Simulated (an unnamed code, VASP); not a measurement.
Be2Hg: VASP beside the unnamed code

```xyz
3
Lattice="-1.6166 1.6166 3.7524 1.6166 -1.6166 3.7524 1.6166 1.6166 -3.7524" Properties=species:S:1:pos:R:3 pbc="T T T"
Be    0.0000    0.0000    2.4615
Be    0.0000    0.0000    5.0434
Hg    0.0000    0.0000    0.0000
```

The cell comes from a database or a generator and needn't be the stable form of this composition.

Alike in both runs: functional PBE; k mesh 18 × 18 × 18; occupations gaussian, width 0.1 eV; no spin polarisation.

The unnamed code relaxed the structure, and its values are those at the end. VASP's run is a single point on that final structure, the one shown.

|  | VASP | unnamed code |
| --- | --- | --- |
| version | VASP 6.6.1 | unnamed code |
| potentials or method | VASP PAW PBE potentials, release 64 (Be, Hg) | scalar-relativistic, plane waves, PAW |
| plane-wave cutoff (eV) | 520 | 420 |
| valence electrons in the cell | 16 | 24 |

The unnamed code gave:

- gap on the k mesh at the Fermi level (eV): none
- pressure (GPa): 0.0

Q: Which values does VASP return?

A: gap on the k mesh at the Fermi level (eV): none; pressure (GPa): 0.3.

A gap of «none» marks a metal or a gap that the smearing closes. The functional is the same, so the differences come from potentials, cutoffs and numerics. The two sets of potentials don't hold the same shells in valence.

Spin-orbit coupling is left out, which matters for the levels of Hg.
